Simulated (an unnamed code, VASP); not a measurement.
# ZrN (ZrN strained to the junction's net) in two plane-wave programs

Wanted: the spread between two codes on one cell, functional and k mesh. The cell is generated by rule, not measured, and may not be a known phase. The structure shown is the end of the unnamed-code relaxation below.

Program: the unnamed code. Level of theory: plane waves, with VASP 6.6.1 beside it; PBE. Results are calculated unless marked as measured.

## (1) The starting structure

Symmetry: I4/mmm, No. 139, tetragonal system. The conventional cell has a = 3.334 Å, b = 3.334 Å, c = 4.550 Å, α = 90.00°, β = 90.00°, γ = 90.00°. N has 6 Zr at 2.27 to 2.36 Å nearest. Nearest to Zr lie 6 N at 2.27 to 2.36 Å. Farther neighbours and most contacts between anions are not listed.

Coordinates:

```cif
data_structure
_symmetry_space_group_name_H-M 'I4/mmm'
_symmetry_Int_Tables_number 139
_cell_length_a 3.3340
_cell_length_b 3.3340
_cell_length_c 4.5500
_cell_angle_alpha 90.000
_cell_angle_beta 90.000
_cell_angle_gamma 90.000
_cell_volume 50.58
loop_
_atom_site_label
_atom_site_type_symbol
_atom_site_symmetry_multiplicity
_atom_site_Wyckoff_symbol
_atom_site_fract_x
_atom_site_fract_y
_atom_site_fract_z
_atom_site_occupancy
N1 N 2 a 0.00000 0.00000 0.00000 1
Zr1 Zr 2 b 0.00000 0.00000 0.50000 1
```

## (2) the unnamed code: relaxation, PBE

The unnamed code runs on its default PAW (the set named soft_2) files.

This run makes the geometry at which the two programs are then compared.

input.yaml

```yaml
crystal:
  lattice:
    - [3.334, 0.0, 0.0]
    - [0.0, 3.334, 0.0]
    - [0.0, 0.0, 4.5195083881]
  atoms:
    - { symbol: "N", position: [0.0, 0.0, 0.0] }
    - { symbol: Zr, position: [0.5, 0.5, 0.0] }
    - { symbol: "N", position: [0.5, 0.5, 0.5] }
    - { symbol: Zr, position: [0.0, 0.0, 0.5] }
kpoints:
  mp_grid: { grid: [10, 10, 7] }
scf:
  occupations: { method: fermi_dirac, width: 0.1 }
  max_iter: 150
hamiltonian:
  xc: pbe
relax:
  f_tol: 0.01
  max_steps: 40
  cell: { fix: [a, b, angles] }
```

The run is started by

```sh
$ dft run input.yaml --threads 8 --pin off --max-ram 24576MiB --backend cpu --events-out ev --progress --plain --runs-dir out
```

Numbers of over 12 decimals in the logs are rounded to 6 here.

The program printed:

```text
Engine: dft, aarch64-unknown-linux-gnu
Pseudopotentials: kind: paw
Pseudopotential: N, paw, valence charge 5, recommended cutoff 420 eV (normal), N.paw
Pseudopotential: Zr, paw, valence charge 12, recommended cutoff 420 eV (normal), Zr.paw
Functional definition: PBE
  parameter kappa = 0.804
  parameter beta = 0.066725
  exchange = pbe_x(kappa = kappa, mu = beta*pi^2/3)
  correlation = pbe_c(beta = beta)
Crystal: 4 atoms, lattice volume = 50.237 Å³
Basis set: ecut = 420 eV, 999 PW (Γ), exchange–correlation on 48×48×64 points (8 copies of the dense FFT grid, shifted against one another)
Bands: 21, of which v1, the nominal top of the filled ones, is band 17 counted from 1 (16 counted from 0)
Symmetry: 32 space group operations
Space group: I4/mmm (ITA 139), of the structure as read, at distance tolerance 3.7e-5 Å
k-points: 84 of 700
Non-local potential: N, projectors of the file, l = 0: 2, l = 1: 2, l = 2: 1
Non-local potential: Zr, projectors of the file, l = 0: 3, l = 1: 2, l = 2: 2, l = 3: 2
PAW form: soft (Blöchl's): semilocal exchange-correlation on the pseudo side does not see the compensation charge
PAW one-centre angular grid: N, 110 points (default); XC on 64 Gauss nodes
PAW one-centre angular grid: Zr, 590 points (default); XC on 64 Gauss nodes
Initial density: superposition of atomic densities (neutral atoms: chi_scale 0, normalization atom), corrected by the library's trained network
Initial wavefunctions: pseudopotential atomic-orbital guess
Functional: x = pbe(κ = 0.804, μ = 0.219515), c = pbe(β = 0.066725)
SCF iter   1: F=—  HF=-9142.529939 eV  |F-HF|=—  |Δ(HF+E_count)|=         —  Δρ=1.59e-3  dr2=1.34e-3  ethr=1.77e-3  ⟨swp⟩=4.2  Hψ=7378  notcnv=0
preconditioner: auto → Kerker (q_TF=auto, 2.556 Å⁻¹)  [metal: Δε(μ)=0.004 eV  Ē_g=17.171 eV  σ=0.100 eV  W_gap=0.01  n_scr=14 (ndim 8)  ℏωp=28.7 eV  f_vac=0.000  D(μ)=1.57/eV (n_scr^D=14)]
SCF iter   2: F=—  HF=-9142.528499 eV  |F-HF|=—  |Δ(HF+E_count)|=   1.44e-3  Δρ=6.28e-4  dr2=1.15e-4  ethr=3.94e-6  ⟨swp⟩=2.2  Hψ=3733  notcnv=0
SCF iter   3: F=—  HF=-9142.528528 eV  |F-HF|=—  |Δ(HF+E_count)|=   2.91e-5  Δρ=3.03e-4  dr2=3.19e-5  ethr=3.39e-7  ⟨swp⟩=1.4  Hψ=1941  notcnv=0
SCF iter   4: F=—  HF=-9142.528450 eV  |F-HF|=—  |Δ(HF+E_count)|=   7.73e-5  Δρ=4.76e-5  dr2=6.10e-7  ethr=9.38e-8  ⟨swp⟩=2.5  Hψ=3134  notcnv=0
iter 5 did not close the SCF: its close was put off for the readings that it lacked (scf_convergence_deferred on its scf_iter line)
SCF iter   5: F=-9142.528451 eV  HF=-9142.528451 eV  |F-HF|=1.75e-9  |Δ(HF+E_count)|=   1.76e-7  Δρ=5.94e-6  dr2=1.43e-8  ethr=1.79e-9  ⟨swp⟩=2.2  Hψ=2765  notcnv=0
SCF iter   6: F=-9142.528451 eV  HF=-9142.528451 eV  |F-HF|=4.73e-11  |Δ(HF+E_count)|=   3.25e-9  Δρ=1.46e-6  dr2=5.21e-10  ethr=4.22e-11  ⟨swp⟩=1.6  Hψ=5482  notcnv=0
SCF 1 converged in 6 iterations: F = -9142.528451 eV  dr2 = 5.21e-10
  greatest PAW one-centre occupation: 0.995 electrons in one spin orbital (limit 2), on the Zr atom at site 3 (counted from 0), in its partial waves of l = 0
relax step   1: F+E_penalty+E_count = -9142.52845067 eV  Δ(F+E_penalty+E_count) = +0.000e0 eV  max|allowed force component| = 2.559e-29 eV/Å  Δτ_max = 0.0000 Å  P = -7.101 GPa  Ω = 50.237 Å³  fix = [a, b, alpha, beta, gamma]  reactions: a -12.592, b -12.592 GPa  (6 SCF iters, dr2 threshold 1.00e-7 eV, accepted)
[...]
relax step   2: F+E_penalty+E_count = -9142.53145700 eV  Δ(F+E_penalty+E_count) = -3.006e-3 eV  max|allowed force component| = 8.234e-30 eV/Å  Δτ_max = 0.0000 Å  P = -9.137 GPa  Ω = 50.638 Å³  energy of the carried Pulay correction = -8.724e-4 eV  fix = [a, b, alpha, beta, gamma]  reactions: a -13.347, b -13.347 GPa  (5 SCF iters, dr2 threshold 4.00e-7 eV, accepted)
[...]
relax step   3: F+E_penalty+E_count = -9142.53173772 eV  Δ(F+E_penalty+E_count) = -2.807e-4 eV  max|allowed force component| = 1.489e-29 eV/Å  Δτ_max = 0.0000 Å  P = -8.830 GPa  Ω = 50.576 Å³  energy of the carried Pulay correction = -7.370e-4 eV  fix = [a, b, alpha, beta, gamma]  reactions: a -13.232, b -13.232 GPa  (4 SCF iters, dr2 threshold 4.00e-7 eV, accepted)
[...]
relax step   4: F+E_penalty+E_count = -9142.53252624 eV  Δ(F+E_penalty+E_count) = -7.885e-4 eV  max|allowed force component| = 2.810e-29 eV/Å  Δτ_max = 0.0000 Å  P = -8.808 GPa  Ω = 50.576 Å³  fix = [a, b, alpha, beta, gamma]  reactions: a -13.218, b -13.218 GPa  stress off target by 1.36e-2 GPa on what of the cell is left free  SCF on the basis re-selected at this cell (its energy is not comparable with the rows above)  (5 SCF iters)
basis re-selected at this cell: Δ(F+E_penalty+E_count) = -7.885e-4 eV, ΔP = +0.023 GPa vs the last step (what re-selecting the basis moved, of the pressure what is left beyond the Pulay correction that the steps carried, after the strain that the cell walked since its last selection, with what the two solves' SCF thresholds leave and, on support functions, any second-order correction that the steps lacked; it is no m [...]
SCF converged after 5 iterations
Free energy (F): -9142.532526 eV
Harris-Foulkes:  -9142.532526 eV  (|F-HF|=3.64e-12)
Internal energy: -9142.482774 eV  (E = F + TS)
E sigma→0 (E₀):  -9142.507650 eV
Entropy (-TS):   -0.049752 eV (-12.438 meV/atom)
Fermi energy:    16.805639 eV
--- Per-component energies (eV) ---
  E_band       = -81.603241
  E_kinetic    = 928.789263
  E_local      = -1303.444782  (includes V_loc(G=0)·N_el)
  E_nonlocal   = 246.131066
  E_hartree    = 390.977794
  E_xc         = -446.636287
  E_vxc        = -538.930055  (∫ρ·V_xc dr)
  E_paw        = -6160.430791  (= ΣΔE_a)
  E_vpaw       = -196.104512  (= ΣTr[D̂ρ^β])
  E_aug_tail   = 0.000228  (compensation charges beyond the density's cutoff)
  E_ewald      = -2797.869265
  E_smearing   = -0.049752  (= −TS)
  E_closure    = 0.000000  (closes the sum)
  Σ components = -9142.532526   (vs F -9142.532526, Δ=0.00e0)
--- Forces (eV/Å), atoms counted from 1 ---
  atom   1  N     -0.00000000    -0.00000000    -0.00000000
  atom   2  Zr     0.00000000    -0.00000000    -0.00000000
  atom   3  N     -0.00000000    -0.00000000    -0.00000000
  atom   4  Zr     0.00000000    -0.00000000    -0.00000000
  max |Σ_I F_I| component: 3.85e-29 eV/Å
--- Stress (GPa, compression-positive) ---
      -13.218311      -0.000000       0.000000
       -0.000000     -13.218311      -0.000000
        0.000000       0.000000       0.013615
  P = ⅓ Tr σ = -8.8077 GPa (-88.077 kbar)
--- Relaxed structure (3 steps of the walk, 3 accepted, 1 SCFs on fresh bases) ---
  F+E_penalty+E_count = -9142.53252624 eV   max|allowed force component| = 2.810e-29 eV/Å   (the final SCF, on the basis selected at the relaxed cell)
  cell:  # Å, volume = 50.5756 Å³
    - [3.334, 0, 0.0]
    - [0, 3.334, 0.0]
    - [0.0, 0.0, 4.549986]
  atoms:
    - { symbol: N, position: [0, 0, 0] }
    - { symbol: Zr, position: [0.500000, 0.500000, 0] }
    - { symbol: N, position: [0.500000, 0.500000, 0.5] }
    - { symbol: Zr, position: [0, 0, 0.5] }
```

Elapsed: 2.3 s, on 8 threads of Arm Neoverse V2, shared host; peak memory 0.44 GiB.

## (3) VASP: single point, PBE

The same cell, functional, mesh and smearing now go to VASP, with its own data sets.

Lines of VASP's logs that name or quote its potential files are left out.

INCAR

```
SYSTEM = ZrN
PREC = Accurate
ENCUT = 600
EDIFF = 1E-06
NELM = 120
ISMEAR = -1
SIGMA = 0.1
LREAL = .FALSE.
ALGO = Normal
GGA = PE
NBANDS = 23
LASPH = .TRUE.
LORBIT = 11
LWAVE = .FALSE.
LCHARG = .FALSE.
ISIF = 2
GGA_COMPAT = .FALSE.
```

POSCAR

```
ZrN
1.0
    3.3340000000      0.0000000000      0.0000000000
    0.0000000000      3.3340000000      0.0000000000
    0.0000000000      0.0000000000      4.5499862911
N Zr
2 2
Direct
    0.0000000000      0.0000000000      0.0000000000
    0.5000000000      0.5000000000      0.5000000000
    0.5000000000      0.5000000000      0.0000000000
    0.0000000000      0.0000000000      0.5000000000
```

KPOINTS

```
Automatic mesh
0
Gamma
10 10 7
0 0 0
```

PAW data sets: N and Zr_sv (PBE family, release 64).

The run is started by

```sh
$ mpirun -np 1 vasp_std
```

The program printed:

```text
[banner, memory and clock lines left out]
running    1 mpi-ranks, on    1 nodes
 distrk:  each k-point on    1 cores,    1 groups
 distr:  one band on    1 cores,    1 groups

 POSCAR found type information on POSCAR N Zr
 POSCAR found :  2 types and       4 ions
 LDA part: xc-table for (Slater+PW92), standard interpolation
 POSCAR, INCAR and KPOINTS ok, starting setup
 FFT: planning ... GRIDC
 FFT: planning ... GRID_SOFT
 FFT: planning ... GRID
 WAVECAR not read
 entering main loop
       N       E                     dE             d eps       ncg     rms          rms(c)
DAV:   1     0.314679400435E+03    0.31468E+03   -0.20227E+04  3864   0.168E+03
DAV:   2    -0.217544100676E+02   -0.33643E+03   -0.32279E+03  4481   0.444E+02
DAV:   3    -0.463865157413E+02   -0.24632E+02   -0.24403E+02  6517   0.107E+02
DAV:   4    -0.476347497118E+02   -0.12482E+01   -0.12467E+01  5227   0.204E+01
DAV:   5    -0.476609739792E+02   -0.26224E-01   -0.26222E-01  5650   0.255E+00    0.281E+01
DAV:   6    -0.408501965998E+02    0.68108E+01   -0.38337E+01  4601   0.358E+01    0.115E+01
DAV:   7    -0.407083186083E+02    0.14188E+00   -0.31784E+00  5700   0.960E+00    0.765E+00
DAV:   8    -0.406741117068E+02    0.34207E-01   -0.41566E-01  4699   0.450E+00    0.119E+00
DAV:   9    -0.406604949600E+02    0.13617E-01   -0.10244E-01  5511   0.157E+00    0.583E-01
DAV:  10    -0.406603737988E+02    0.12116E-03   -0.90939E-03  4683   0.740E-01    0.133E-01
DAV:  11    -0.406604278078E+02   -0.54009E-04   -0.43146E-04  6102   0.164E-01    0.202E-02
DAV:  12    -0.406604195904E+02    0.82174E-05   -0.11454E-05  4956   0.300E-02    0.883E-03
DAV:  13    -0.406604193701E+02    0.22031E-06   -0.14373E-06  3774   0.956E-03
   1 F= -.40660419E+02 E0= -.40635552E+02  d E =-.497341E-01
```

Parts of OUTCAR (step 3):

```text
ion  position               nearest neighbor table
   1  0.000  0.000  0.000-   4 2.27   4 2.27   3 2.36   3 2.36   3 2.36   3 2.36
   2  0.500  0.500  0.500-   3 2.27   3 2.27   4 2.36   4 2.36   4 2.36   4 2.36
   3  0.500  0.500  0.000-   2 2.27   2 2.27   1 2.36   1 2.36   1 2.36   1 2.36   4 3.28   4 3.28
                             4 3.28   4 3.28   4 3.28   4 3.28   4 3.28   4 3.28
   4  0.000  0.000  0.500-   1 2.27   1 2.27   2 2.36   2 2.36   2 2.36   2 2.36   3 3.28   3 3.28
                             3 3.28   3 3.28   3 3.28   3 3.28   3 3.28   3 3.28

  LATTYP: Found a simple tetragonal cell.
 ALAT       =     3.3340000000
 C/A-ratio  =     1.3647229427

 Subroutine GETGRP returns: Found 16 space group operations
 (whereof 16 operations were pure point group operations)

The static configuration has the point symmetry D_4h.

 Found     84 irreducible k-points:

   k-points           NKPTS =     84   k-points in BZ     NKDIM =     84   number of bands    NBANDS=     23

   dimension x,y,z NGX =    28 NGY =   28 NGZ =   36
   dimension x,y,z NGXF=    56 NGYF=   56 NGZF=   72

   ENCUT  =  600.0 eV  44.10 Ry    6.64 a.u.   6.66  6.66  9.09*2*pi/ulx,y,z

   NELECT =      34.0000    total number of electrons

 k-points in reciprocal lattice and weights: Automatic mesh
   0.00000000  0.00000000  0.00000000       0.001
   0.10000000  0.00000000  0.00000000       0.006
   0.20000000  0.00000000  0.00000000       0.006
   0.30000000  0.00000000  0.00000000       0.006
   0.40000000  0.00000000  0.00000000       0.006
   0.50000000  0.00000000  0.00000000       0.003
   0.10000000  0.10000000  0.00000000       0.006
   0.20000000  0.10000000  0.00000000       0.011
   0.30000000  0.10000000  0.00000000       0.011
[...]
0.50000000  0.40000000  0.42857143       0.011
   0.50000000  0.50000000  0.42857143       0.003

 average (electrostatic) potential at core
       1 -58.1730       2 -58.1730       3 -73.1529       4 -73.1529

 E-fermi :  11.3655

 k-point     1 :       0.0000    0.0000    0.0000
  band No.  band energies     occupation
    ...
     16       8.7164      2.00000
     17       8.8716      2.00000
     18      10.8696      1.98605
     19      10.8696      1.98605
     20      11.2024      1.67257
     21      12.6159      0.00001
     22      12.7365      0.00000
     23      14.1229      0.00000

 k-point     2 :       0.1000    0.0000    0.0000
  band No.  band energies     occupation
    ...
     15       8.3043      2.00000
     16       8.6718      2.00000
     17       8.9146      2.00000
     18      10.9610      1.96557
     19      10.9862      1.95595
     20      11.5261      0.33436
     21      13.2055      0.00000
     22      13.2227      0.00000
     23      14.3148      0.00000

 k-point     3 :       0.2000    0.0000    0.0000
  band No.  band energies     occupation
    ...
     15       7.5278      2.00000
     16       8.2105      2.00000
     17       9.9434      2.00000
     18      11.2314      1.58524
     19      11.2769      1.41612
     20      12.2638      0.00025
     21      13.8993      0.00000
     22      14.5558      0.00000
     23      14.7633      0.00000

  Total       -4.1472927     -4.1472927      0.0564627      0.0000000      0.0000000      0.0000000
  in kB     -131.3814312   -131.3814312      1.7886733      0.0000000      0.0000000      0.0000000
  external PRESSURE =     -86.9913964 kB  Pullay stress =       0.0000000 kB

  energy-cutoff  :      600.00
  volume of cell :       50.58
      direct lattice vectors                 reciprocal lattice vectors
     3.334000000  0.000000000  0.000000000     0.299940012  0.000000000  0.000000000
     0.000000000  3.334000000  0.000000000     0.000000000  0.299940012  0.000000000
     0.000000000  0.000000000  4.549986291     0.000000000  0.000000000  0.219780882

 POSITION                                       TOTAL-FORCE (eV/Angst)
 -----------------------------------------------------------------------------------
      0.00000      0.00000      0.00000        -0.000000     -0.000000     -0.000000
      1.66700      1.66700      2.27499        -0.000000     -0.000000      0.000000
      1.66700      1.66700      0.00000         0.000000      0.000000     -0.000000
      0.00000      0.00000      2.27499        -0.000000     -0.000000     -0.000000
 -----------------------------------------------------------------------------------
    total drift:                                0.000000      0.000000      0.000000

  FREE ENERGIE OF THE ION-ELECTRON SYSTEM (eV)
  ---------------------------------------------------
  free  energy   TOTEN  =       -40.6604193701 eV

  energy  without entropy=      -40.6106852735  energy(sigma->0) =      -40.63555232

 total charge
# of ion       s       p       d       tot
------------------------------------------
    1        1.237   2.437   0.000   3.674
    2        1.237   2.437   0.000   3.674
    3        2.152   6.019   1.617   9.788
    4        2.152   6.019   1.617   9.788
--------------------------------------------------
tot          6.778  16.912   3.234  26.923

[... 3 further parts left out ...]
```

The run ends at a pressure of -8.70 GPa.

## (4) Side by side

Known differences besides the potentials themselves: the cutoff is 420 eV in the unnamed code and 600 eV in VASP; the unnamed code's pressure holds a Pulay correction, VASP's none. Total energies have different zeros and are not compared.

The two programs side by side:

| quantity | unnamed code | VASP | difference |
| --- | --- | --- | --- |
| pressure (GPa) | -8.81 | -8.70 | -0.11 |

## (5) What came out

| Item | Value |
| --- | --- |
| difference in pressure (single point, PBE) | -0.11 GPa |

The difference in pressure is -0.11 GPa (single point, PBE), within the 1 GPa picked in this series as the mark of a large difference. Such differences can come from data sets, numerical settings and the points named under the comparisons, not from the functional's error against experiment.

[Lines on the potential files, build, host, timing and source positions are cut from VASP's logs without a mark.]

[Logs are printed without paths, hosts, clocks, repeated set-up lines and the standing remarks that a program may print on its own settings, such as how far it seeks lower states.]

[Hosts, paths, dates, database ids (printed as entryN), source tags and the programs' standing remarks are cut or masked in the printed files.]

[VASP runs that did not converge can be left out without a line of their own.]
